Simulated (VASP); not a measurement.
OSZICAR of a VASP run on MnPt3 (space group Pm-3m):

**OSZICAR**
```
       N       E                     dE             d eps       ncg     rms          rms(c)
DAV:   1     0.298913971636E+03    0.29891E+03   -0.20152E+04  1104   0.148E+03
DAV:   2    -0.103266672714E+02   -0.30924E+03   -0.30285E+03  1089   0.387E+02
DAV:   3    -0.296444897385E+02   -0.19318E+02   -0.18632E+02  1349   0.852E+01
DAV:   4    -0.301976728200E+02   -0.55318E+00   -0.53950E+00  1131   0.141E+01
DAV:   5    -0.302082095237E+02   -0.10537E-01   -0.10485E-01  1177   0.213E+00    0.249E+01
DAV:   6    -0.445936008699E+02   -0.14385E+02   -0.19954E+02  1430   0.774E+01    0.491E+01
DAV:   7    -0.270241965897E+02    0.17569E+02   -0.43499E+01  1407   0.971E+01    0.944E+00
DAV:   8    -0.272301206352E+02   -0.20592E+00   -0.35936E+00  1194   0.965E+00    0.547E+00
DAV:   9    -0.272181388099E+02    0.11982E-01   -0.98939E-01  1365   0.606E+00    0.356E+00
DAV:  10    -0.271592606650E+02    0.58878E-01   -0.14473E-01  1368   0.255E+00    0.113E+00
DAV:  11    -0.271580124976E+02    0.12482E-02   -0.28933E-02  1367   0.803E-01    0.263E-01
DAV:  12    -0.271582462195E+02   -0.23372E-03   -0.33814E-03  1339   0.404E-01    0.303E-01
DAV:  13    -0.271579755215E+02    0.27070E-03   -0.78849E-04  1352   0.183E-01    0.333E-02
DAV:  14    -0.271585901252E+02   -0.61460E-03   -0.23953E-05  1138   0.308E-02    0.500E-02
DAV:  15    -0.271586115856E+02   -0.21460E-04   -0.19927E-04   632   0.707E-03    0.535E-02
DAV:  16    -0.271586089482E+02    0.26374E-05   -0.52127E-06   528   0.845E-03    0.443E-02
DAV:  17    -0.271586018898E+02    0.70584E-05   -0.17800E-05  1295   0.296E-02    0.917E-03
DAV:  18    -0.271586016984E+02    0.19145E-06   -0.59546E-07   548   0.619E-03
   1 F= -.27158602E+02 E0= -.27155978E+02  d E =-.787025E-02
```

Problem. Which electronic solver shows in the log?

Solution. It is blocked Davidson (ALGO = Normal, or the opening steps of other solvers). The INCAR had ALGO = Normal.

Problem. How was spin treated?

Solution. Without spin polarisation: there is no mag entry.

Problem. Can the final energy be trusted as converged?

Solution. The calculation finished and met its thresholds. It stopped with EDIFF = 1E-6, NELM = 100 (PBE GGA, plane waves, VASP's PBE PAW potentials (set 64)).

The structure comes from a computed database's MnPt3 entry (Pm-3m); how it stands against other phases isn't given here. The cell was not relaxed at this level. The run is one of a series of settings (ISPIN = 1, the spin start removed against the base run), some of them coarse on purpose. The run is not spin-polarised, so no magnetic state was tried. The electron count is odd and the run is not spin-polarised, which forces a metal.
